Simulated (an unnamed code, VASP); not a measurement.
# GaN: VASP beside the unnamed code

Wanted: the spread between two codes on one cell, functional and k mesh. The cell comes out of the VASP series on this material, whose earlier steps may have relaxed, scaled or displaced it; both programs get it as it stands.

Calculated with the unnamed code; plane waves, with VASP 6.6.1 beside it; single point at LDA.

## Step 1: The starting structure

It takes space group P6_3mc (No. 186, hexagonal). Conventional cell: a = 3.158 Å, b = 3.158 Å, c = 5.148 Å, α = 90.00°, β = 90.00°, γ = 120.00°. Ga has 4 N at 1.93 to 1.94 Å nearest. Nearest to N lie 4 Ga at 1.93 to 1.94 Å. Farther neighbours and most contacts between anions are not listed.

Structure file:

```
Ga N
1.0
     3.15771    0.00000    0.00000
     0.00000    5.14791    0.00000
     0.00000    0.00000    5.46909
Ga N
4 4
Direct
  0.00000 0.00031 0.00000
  0.50000 0.00031 0.50000
  0.00000 0.50031 0.33333
  0.50000 0.50031 0.83333
  0.00000 0.37669 0.00000
  0.50000 0.37669 0.50000
  0.00000 0.87669 0.33334
  0.50000 0.87669 0.83334
```

## Step 2: VASP: single point, LDA

With cell and atoms fixed, the geometry can't cause a difference; cores, projectors, grids and the points listed under the comparison can.

Lines of VASP's logs that name or quote its potential files are left out.

Contents of INCAR:

```
SYSTEM = GaN
PREC = Accurate
ENCUT = 520
EDIFF = 1E-06
NELM = 100
ISMEAR = 0
SIGMA = 0.02
LREAL = .FALSE.
ALGO = Normal
GGA = CA
NBANDS = 42
LWAVE = .FALSE.
LCHARG = .FALSE.
KPAR = 24
```

Contents of POSCAR:

```
GaN
1.0
    3.1577062282      0.0000000000      0.0000000000
    0.0000000000      5.1479132269      0.0000000000
    0.0000000000      0.0000000000      5.4690924667
Ga N
4 4
Direct
    0.0000000000      0.0003058989      0.9999993588
    0.5000000000      0.0003058989      0.4999993588
    0.0000000000      0.5003058989      0.3333339742
    0.5000000000      0.5003058989      0.8333339742
    0.0000000000      0.3766941011      0.9999962068
    0.5000000000      0.3766941011      0.4999962068
    0.0000000000      0.8766941011      0.3333371262
    0.5000000000      0.8766941011      0.8333371262
```

Contents of KPOINTS:

```
Automatic mesh
0
Gamma
8 5 5
0 0 0
```

Contents of KPOINTS_OPT:

```
Line mode
6
Line-mode
Reciprocal
  0.00000000   0.00000000   0.00000000
  0.50000000   0.00000000   0.00000000

  0.50000000   0.00000000   0.50000000
  0.50000000   0.50000000   0.50000000
```

The projector-augmented-wave data sets are Ga_d and N (LDA family, release 64).

On the command line:

```
mpirun -np 24 vasp_std
```

Numbers of over 12 decimals in the logs are rounded to 6 here.

The log of the run:

```text
[banner, memory and clock lines left out]
running   24 mpi-ranks, on    1 nodes
 distrk:  each k-point on    1 cores,   24 groups
 distr:  one band on    1 cores,    1 groups

 POSCAR found type information on POSCAR GaN
 POSCAR found :  2 types and       8 ions
|                                                                             |
|           W    W    AA    RRRRR   N    N  II  N    N   GGGG   !!!           |
|           W    W   A  A   R    R  NN   N  II  NN   N  G    G  !!!           |
|           W    W  A    A  R    R  N N  N  II  N N  N  G       !!!           |
|           W WW W  AAAAAA  RRRRR   N  N N  II  N  N N  G  GGG   !            |
|           WW  WW  A    A  R   R   N   NN  II  N   NN  G    G                |
|           W    W  A    A  R    R  N    N  II  N    N   GGGG   !!!           |
|                                                                             |
|     For optimal performance we recommend to set                             |
|       NCORE = 2 up to number-of-cores-per-socket                            |
|     NCORE specifies how many cores store one orbital (NPAR=cpu/NCORE).      |
|     This setting can greatly improve the performance of VASP for DFT.       |
|     The default, NCORE=1 might be grossly inefficient on modern             |
|     multi-core architectures or massively parallel machines. Do your        |
|     Unfortunately you need to use the default for GW and RPA                |
|     calculations (for HF NCORE is supported but not extensively tested      |
|     yet).                                                                   |
|                                                                             |

 LDA part: xc-table for (Slater(with rela. corr.)+CA(PZ))
 , standard interpolation
 POSCAR, INCAR and KPOINTS ok, starting setup
 FFT: planning ... GRIDC
 FFT: planning ... GRID_SOFT
 FFT: planning ... GRID
 WAVECAR not read
 entering main loop
       N       E                     dE             d eps       ncg     rms          rms(c)
DAV:   1     0.752632241711E+03    0.75263E+03   -0.34515E+04  4260   0.320E+03
DAV:   2     0.883881658660E+02   -0.66424E+03   -0.64631E+03  3988   0.704E+02
DAV:   3    -0.528837326508E+02   -0.14127E+03   -0.13822E+03  4340   0.224E+02
DAV:   4    -0.638205353545E+02   -0.10937E+02   -0.10874E+02  4828   0.644E+01
DAV:   5    -0.641102520013E+02   -0.28972E+00   -0.28915E+00  4808   0.106E+01    0.152E+01
DAV:   6    -0.557419595466E+02    0.83683E+01   -0.34161E+01  7236   0.624E+01    0.430E+00
DAV:   7    -0.559407835607E+02   -0.19882E+00   -0.41936E+00  4236   0.109E+01    0.362E+00
DAV:   8    -0.558545563085E+02    0.86227E-01   -0.61904E-01  5788   0.847E+00    0.103E+00
DAV:   9    -0.558197686675E+02    0.34788E-01   -0.22668E-01  5928   0.583E+00    0.320E-01
DAV:  10    -0.558212644570E+02   -0.14958E-02   -0.12799E-02  4444   0.107E+00    0.116E-01
DAV:  11    -0.558212228664E+02    0.41591E-04   -0.22629E-03  4752   0.658E-01    0.926E-02
DAV:  12    -0.558212146938E+02    0.81726E-05   -0.69653E-04  5664   0.148E-01    0.112E-02
DAV:  13    -0.558212187989E+02   -0.41050E-05   -0.13717E-04  5024   0.181E-01    0.904E-03
DAV:  14    -0.558212178384E+02    0.96051E-06   -0.12272E-05  5298   0.552E-02    0.345E-03
DAV:  15    -0.558212181663E+02   -0.32792E-06   -0.37869E-06  3694   0.122E-02
   1 F= -.55821218E+02 E0= -.55821218E+02  d E =-.222612E-17
 Start KPOINTS_OPT (optional k-point list driver)
k-point batch [1-12\12]
       N       E                     dE             ncg
DAV:   1     0.107247643749E+05   -0.19730E+05     1136
DAV:   2     0.300761244182E+04   -0.77172E+04     1064
DAV:   3     0.152136134563E+04   -0.14863E+04     1176
DAV:   4     0.141486401104E+04   -0.10650E+03     1238
DAV:   5     0.141178869641E+04   -0.30753E+01     1252
DAV:   6     0.141168499649E+04   -0.10370E+00     1434
DAV:   7     0.141168217602E+04   -0.28205E-02     1360
DAV:   8     0.141168214281E+04   -0.33204E-04     1378
DAV:   9     0.141168214189E+04   -0.91771E-06      928
```

Hardware: 24 MPI ranks of Intel Xeon 6975P-C (Granite Rapids), shared host.

From OUTCAR (step 2):

```text
ion  position               nearest neighbor table
   1  0.000  0.000  1.000-   7 1.93   8 1.93   8 1.93   5 1.94
   2  0.500  0.000  0.500-   8 1.93   7 1.93   7 1.93   6 1.94
   3  0.000  0.500  0.333-   5 1.93   6 1.93   6 1.93   7 1.94
   4  0.500  0.500  0.833-   6 1.93   5 1.93   5 1.93   8 1.94
   5  0.000  0.377  1.000-   3 1.93   4 1.93   4 1.93   1 1.94
   6  0.500  0.377  0.500-   4 1.93   3 1.93   3 1.93   2 1.94
   7  0.000  0.877  0.333-   1 1.93   2 1.93   2 1.93   3 1.94
   8  0.500  0.877  0.833-   2 1.93   1 1.93   1 1.93   4 1.94

  LATTYP: Found a simple orthorhombic cell.
 ALAT       =     3.1577062282
 B/A-ratio  =     1.6302698398
 C/A-ratio  =     1.7319826708

 Subroutine GETGRP returns: Found  4 space group operations
 (whereof  2 operations were pure point group operations)

The static configuration has the point symmetry C_1h.
 The point group associated with its full space group is C_2v.

 Found     45 irreducible k-points:

   k-points           NKPTS =     45   k-points in BZ     NKDIM =     45   number of bands    NBANDS=     42

   dimension x,y,z NGX =    24 NGY =   40 NGZ =   42
   dimension x,y,z NGXF=    48 NGYF=   80 NGZF=   84

   ENCUT  =  520.0 eV  38.22 Ry    6.18 a.u.   5.87  9.57 10.17*2*pi/ulx,y,z

   NELECT =      72.0000    total number of electrons

 k-points in reciprocal lattice and weights: Automatic mesh
   0.00000000  0.00000000  0.00000000       0.005
   0.12500000  0.00000000  0.00000000       0.010
   0.25000000  0.00000000  0.00000000       0.010
   0.37500000  0.00000000  0.00000000       0.010
   0.50000000  0.00000000  0.00000000       0.005
   0.00000000  0.20000000  0.00000000       0.010
   0.12500000  0.20000000  0.00000000       0.020
   0.25000000  0.20000000  0.00000000       0.020
   0.37500000  0.20000000  0.00000000       0.020
[...]
0.37500000  0.40000000  0.40000000       0.040
   0.50000000  0.40000000  0.40000000       0.020

 average (electrostatic) potential at core
       1 -64.4175       2 -64.4175       3 -64.4175       4 -64.4175       5 -61.6773
       6 -61.6773       7 -61.6773       8 -61.6773

 E-fermi :   5.4904

 k-point     1 :       0.0000    0.0000    0.0000
  band No.  band energies     occupation
    ...
     32       4.3010      2.00000
     33       4.3342      2.00000
     34       5.3248      2.00000
     35       5.3779      2.00000
     36       5.3781      2.00000
     37       7.4856      0.00000
     38       9.7244      0.00000
     39      10.3640      0.00000
     40      11.0110      0.00000
     41      11.3541      0.00000
    ...

 k-point     2 :       0.1250    0.0000    0.0000
  band No.  band energies     occupation
    ...
     32       3.7482      2.00000
     33       3.9646      2.00000
     34       4.5280      2.00000
     35       5.2041      2.00000
     36       5.2444      2.00000
     37       8.3033      0.00000
     38      10.4187      0.00000
     39      11.0178      0.00000
     40      11.3609      0.00000
     41      11.7233      0.00000
    ...

 k-point     3 :       0.2500    0.0000    0.0000
  band No.  band energies     occupation
    ...
     32       2.6405      2.00000
     33       2.8057      2.00000
     34       3.5986      2.00000
     35       4.7815      2.00000
     36       4.8271      2.00000
     37       9.5620      0.00000
     38      10.5042      0.00000
     39      11.6560      0.00000
     40      12.8154      0.00000
     41      13.1331      0.00000
    ...

  Total       -0.0164228     -0.0203151     -0.0164318      0.0000000      0.0000000      0.0000000
  in kB       -0.2959647     -0.3661102     -0.2961262      0.0000000      0.0000000      0.0000000
  external PRESSURE =      -0.3194004 kB  Pullay stress =       0.0000000 kB

  energy-cutoff  :      520.00
  volume of cell :       88.90
      direct lattice vectors                 reciprocal lattice vectors
     3.157706228  0.000000000  0.000000000     0.316685571  0.000000000  0.000000000
     0.000000000  5.147913227  0.000000000     0.000000000  0.194253469  0.000000000
     0.000000000  0.000000000  5.469092467     0.000000000  0.000000000  0.182845693

 POSITION                                       TOTAL-FORCE (eV/Angst)
 -----------------------------------------------------------------------------------
      0.00000      0.00157      5.46909         0.000000     -0.000927      0.000035
      1.57885      0.00157      2.73454         0.000000     -0.000927      0.000035
      0.00000      2.57553      1.82303         0.000000     -0.000927     -0.000035
      1.57885      2.57553      4.55758        -0.000000     -0.000927     -0.000035
      0.00000      1.93919      5.46907         0.000000      0.000927     -0.000102
      1.57885      1.93919      2.73453         0.000000      0.000927     -0.000102
      0.00000      4.51315      1.82305         0.000000      0.000927      0.000102
      1.57885      4.51315      4.55760         0.000000      0.000927      0.000102
 -----------------------------------------------------------------------------------
    total drift:                                0.000000      0.000836     -0.000003

  FREE ENERGIE OF THE ION-ELECTRON SYSTEM (eV)
  ---------------------------------------------------
  free  energy   TOTEN  =       -55.8212181663 eV

  energy  without entropy=      -55.8212181663  energy(sigma->0) =      -55.82121817

[... 3 further parts left out ...]
```

The gap is read on the k-mesh alone, so it is an upper bound where the band edges lie off the mesh.

## Step 3: unnamed code: single point, LDA

The unnamed code runs on its default PAW (the set named soft_2) files.

The same cell, functional (in two slightly different forms), mesh and smearing now go to the unnamed code, which takes its cutoff from its data sets.

Contents of input.yaml:

```yaml
crystal:
  lattice:
    - [3.1577062282, 0.0, 0.0]
    - [0.0, 5.1479132269, 0.0]
    - [0.0, 0.0, 5.4690924667]
  atoms:
    - { symbol: Ga, position: [0.0, 0.0003058989, 0.9999993588] }
    - { symbol: Ga, position: [0.5, 0.0003058989, 0.4999993588] }
    - { symbol: Ga, position: [0.0, 0.5003058989, 0.3333339742] }
    - { symbol: Ga, position: [0.5, 0.5003058989, 0.8333339742] }
    - { symbol: "N", position: [0.0, 0.3766941011, 0.9999962068] }
    - { symbol: "N", position: [0.5, 0.3766941011, 0.4999962068] }
    - { symbol: "N", position: [0.0, 0.8766941011, 0.3333371262] }
    - { symbol: "N", position: [0.5, 0.8766941011, 0.8333371262] }
hamiltonian:
  xc: lda
  pseudopotentials: { kind: paw }
kpoints:
  mp_grid: { grid: [8, 5, 5] }
scf:
  occupations: { method: gaussian, width: 0.02 }
  n_extra_bands: 6
output:
  forces: true
  stress: true
  eigenvalues: true
  write_density: true
  write_potential: true
  elf: true
  volumetric_format: npy
```

On the command line:

```
dft run input.yaml --threads 8 --pin off --max-ram 18432MiB --backend cpu --events-out ev --progress --plain --runs-dir out
```

The log of the run:

```text
scf.n_extra_bands = 6 over 36 filled bands (N_el = 72.0): the run solves 42 bands
Engine: dft, aarch64-unknown-linux-gnu
Pseudopotentials: kind: paw
Pseudopotential: Ga, paw, valence charge 13, recommended cutoff 420 eV (normal), Ga.paw
Pseudopotential: N, paw, valence charge 5, recommended cutoff 420 eV (normal), N.paw
Functional definition: SPW92
  exchange = slater_x
  correlation = pw_c
Crystal: 8 atoms, lattice volume = 88.903 Å³
Basis set: ecut = 420 eV, 1745 PW (Γ)
Bands: 42, of which v1, the nominal top of the filled ones, is band 36 counted from 1 (35 counted from 0)
Symmetry: 8 space group operations
Space group: Cmc21 (ITA 36), of the structure as read, at distance tolerance 4.5e-5 Å
k-points: 45 of 200 (time reversal used)
Non-local potential: Ga, projectors of the file, l = 0: 2, l = 1: 2, l = 2: 3, l = 3: 1
Non-local potential: N, projectors of the file, l = 0: 2, l = 1: 2, l = 2: 1
PAW form: soft (Blöchl's): semilocal exchange-correlation on the pseudo side does not see the compensation charge
PAW frozen core: Ga, regenerated for the run's functional, and the local potential with it (the file was generated under x = pbe(κ = 0.804, μ = 0.219515), c = pbe(β = 0.066725))
PAW frozen core: N, regenerated for the run's functional, and the local potential with it (the file was generated under x = pbe(κ = 0.804, μ = 0.219515), c = pbe(β = 0.066725))
PAW one-centre angular grid: Ga, 590 points (default); XC on 64 Gauss nodes
PAW one-centre angular grid: N, 110 points (default); XC on 64 Gauss nodes
Initial density: superposition of atomic densities (neutral atoms: chi_scale 0, normalization atom), corrected by the library's trained network
Initial wavefunctions: pseudopotential atomic-orbital guess
Functional: x = slater, c = lda
SCF iter   1: F=—  HF=-16328.423066 eV  |F-HF|=—  |Δ(HF+E_count)|=         —  Δρ=1.35e-2  dr2=1.53e-1  ethr=1.77e-3  ⟨swp⟩=6.6  Hψ=7029  notcnv=0
preconditioner: auto → Resta (q_TF=auto, 2.634 Å⁻¹)  ε∞=5.3  [insulator: Δε(μ)=1.988 eV  Ē_g=16.137 eV  σ=0.020 eV  W_gap=1.00  n_scr=34 (ndim 8)  ℏωp=33.4 eV  f_vac=0.007  D(μ)=0.00/eV (n_scr^D=0)  ε∞_Penn≈5.3]
SCF iter   2: F=—  HF=-16328.378901 eV  |F-HF|=—  |Δ(HF+E_count)|=   4.42e-2  Δρ=3.66e-3  dr2=7.12e-3  ethr=2.13e-4  ⟨swp⟩=2.0  Hψ=2864  notcnv=0  defer=81
SCF iter   3: F=—  HF=-16328.376914 eV  |F-HF|=—  |Δ(HF+E_count)|=   1.99e-3  Δρ=1.61e-3  dr2=1.12e-3  ethr=9.89e-6  ⟨swp⟩=2.0  Hψ=2057  notcnv=0  defer=81
SCF iter   4: F=—  HF=-16328.376547 eV  |F-HF|=—  |Δ(HF+E_count)|=   3.67e-4  Δρ=1.44e-4  dr2=9.14e-6  ethr=1.56e-6  ⟨swp⟩=2.0  Hψ=2299  notcnv=0  defer=81
SCF iter   5: F=—  HF=-16328.376546 eV  |F-HF|=—  |Δ(HF+E_count)|=   5.56e-7  Δρ=6.25e-5  dr2=2.41e-6  ethr=1.27e-8  ⟨swp⟩=2.0  Hψ=3258  notcnv=0  defer=81
SCF iter   6: F=—  HF=-16328.376544 eV  |F-HF|=—  |Δ(HF+E_count)|=   2.62e-6  Δρ=1.83e-5  dr2=2.93e-7  ethr=3.35e-9  ⟨swp⟩=2.0  Hψ=3426  notcnv=0  defer=81
SCF iter   7: F=-16328.376544 eV  HF=-16328.376544 eV  |F-HF|=2.24e-9  |Δ(HF+E_count)|=   2.82e-8  Δρ=4.04e-6  dr2=1.71e-8  ethr=1.39e-10  ⟨swp⟩=12.9  Hψ=12463  notcnv=0
SCF 1 converged in 7 iterations: F = -16328.376544 eV  dr2 = 1.71e-8
  greatest PAW one-centre occupation: 0.996 electrons in one spin orbital (limit 2), on the Ga atom at site 3 (counted from 0), in its partial waves of l = 2
SCF converged after 7 iterations
Free energy (F): -16328.376544 eV
Harris-Foulkes:  -16328.376544 eV  (|F-HF|=2.24e-9)
Internal energy: -16328.376544 eV  (E = F + TS)
E sigma→0 (E₀):  -16328.376544 eV
Fermi energy:    10.797698 eV
--- Per-component energies (eV) ---
  E_band       = -23.365683
  E_kinetic    = 991.269361
  E_local      = -7735.636952  (includes V_loc(G=0)·N_el)
  E_nonlocal   = 1910.832162
  E_hartree    = 3556.237635
  E_xc         = -512.580577
  E_vxc        = -538.408881  (∫ρ·V_xc dr)
  E_paw        = -8140.467115  (= ΣΔE_a)
  E_vpaw       = -1763.903512  (= ΣTr[D̂ρ^β])
  E_aug_tail   = 0.000036  (compensation charges beyond the density's cutoff)
  E_ewald      = -6405.265190
  E_core_change = 7.234096  (= ΣΔE_core)
  E_smearing   = -0.000000  (= −TS)
  E_closure    = 0.000000  (closes the sum)
  Σ components = -16328.376544   (vs F -16328.376544, Δ=0.00e0)
--- Forces (eV/Å), atoms counted from 1 ---
  atom   1  Ga    -0.00000000    -0.00238407    -0.00007991
  atom   2  Ga    -0.00000000    -0.00238407    -0.00007991
  atom   3  Ga     0.00000000    -0.00238407     0.00007991
  atom   4  Ga     0.00000000    -0.00238407     0.00007991
  atom   5  N      0.00000000     0.00238448    -0.00006118
  atom   6  N     -0.00000000     0.00238448    -0.00006118
  atom   7  N      0.00000000     0.00238448     0.00006118
  atom   8  N      0.00000000     0.00238448     0.00006118
  max |Σ_I F_I| component: 1.65e-6 eV/Å
--- Stress (GPa, compression-positive) ---
       -1.127574       0.000000       0.000000
        0.000000      -1.108782       0.000000
        0.000000       0.000000      -1.119651
  P = ⅓ Tr σ = -1.1187 GPa (-11.187 kbar)
--- Band table (eV; the first three rows and the last of 45) ---
  k-point 0: bands = [... 32 lower, 8.7076, 9.6991, 9.7518, 9.7520, 11.8433, 14.0877, 14.7407, 15.3811, ... 2 higher]
  k-point 1: bands = [... 32 lower, 8.8061, 8.9376, 9.5959, 9.6580, 12.5700, 14.6899, 14.7637, 15.4250, ... 2 higher]
  k-point 2: bands = [... 32 lower, 8.6680, 9.0670, 9.2625, 9.3965, 13.6623, 14.4983, 15.6038, 15.6045, ... 2 higher]
  k-point 44: bands = [... 32 lower, 7.8000, 7.8000, 8.1643, 8.1643, 13.9836, 13.9836, 14.6413, 14.6413, ... 2 higher]
```

The job ended after 5.3 s (8 threads of Arm Neoverse N1, shared host; peak memory 0.49 GiB; 38 s of CPU time).

The run ends at a pressure of -1.12 GPa, with forces up to 0.0024 eV/Å.

## Step 4: Side by side

Known differences besides the PAW data sets themselves: the two LDA forms differ slightly; the cutoff is 420 eV in the unnamed code and 520 eV in VASP; the unnamed code makes its cores anew for this functional, VASP keeps those of its LDA data sets. Total energies have different zeros and are not compared.

The two programs side by side:

```csv
quantity,unnamed code,VASP,difference
pressure (GPa),-1.12,-0.03,-1.09
gap on the k mesh (eV),2.091,2.107,-0.016
```

The unnamed code's pressure holds a Pulay correction of 0.66 GPa; VASP's holds none.

## Step 5: Looking for the cause

The difference is large enough to ask for its cause, so further runs change the set-up of one program at a time, as the table lists.

```csv
run,difference in pressure (GPa)
as above,-1.1
"cores kept as stored, as VASP does, whose cores stay as stored",-0.86
The unnamed code's larger PAW set (cutoff 1300 eV),-0.88
norm-conserving potentials (cutoff 1143 eV),-1.4
```

Wall times of the further runs, in the table's order: the unnamed code 5.2 s, the unnamed code 30 s and the unnamed code 11 s, on 8 threads of Arm Neoverse N1, shared host.

## Step 6: What came out

| Item | Value |
| --- | --- |
| difference in pressure (single point, LDA) | -1.1 GPa |

What this shows: The difference in pressure is -1.1 GPa (single point, LDA), beyond the 1 GPa picked in this series as the mark of a large difference. For single point, LDA: no further run halves the difference in pressure; only the unnamed code's side was varied, and the unnamed code's runs with other potentials lie closer to each other than to VASP, which for this quantity points to VASP's side; this was not tested here. 1 further run on this material is not shown. Differences of this kind measure data sets and numerical settings, not the functional's error against experiment.

[Lines on the potential files, build, host, timing and source positions are cut from VASP's logs without a mark.]

[Logs are printed without paths, hosts, clocks, repeated set-up lines and the standing remarks that a program may print on its own settings, such as how far it seeks lower states.]

[Hosts, paths, dates, database ids (printed as entryN), source tags and the programs' standing remarks are cut or masked in the printed files.]
